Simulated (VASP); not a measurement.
Here is the system:

```
CsGeI3
1.0
    4.26033     2.45970     3.69713
   -4.26033     2.45970     3.69713
    0.00000    -4.91940     3.69713
I Cs Ge
3 1 1
Cartesian
 -2.09493   1.20951   7.41628
  0.00000  -2.41902   7.41628
  2.09493   1.20951   7.41628
  0.00000   0.00000   0.11631
  0.00000   0.00000   6.05135
```

Level of theory: PBE GGA, VASP's PBE PAW potentials (set 64) (plane waves; VASP). Run with 400 eV cut-off, 4×4×4 Γ-centred mesh, Gaussian smearing of 0.050 eV, potentials I Cs_sv Ge_d.

Problem. What does the run give for the energy per atom (σ→0)?

Solution. 
| Item | Result |
|---|---|
| energy per atom (σ→0) | -2.830 eV/atom |

The absolute energy has meaning only against runs of the same code, potentials and settings.

The structure comes from a measured CsGeI3 entry (R3m) of the Crystallography Open Database, whose conditions weren't checked. It was relaxed first, which changed the volume by +9 %. The start is the result of an earlier pass.
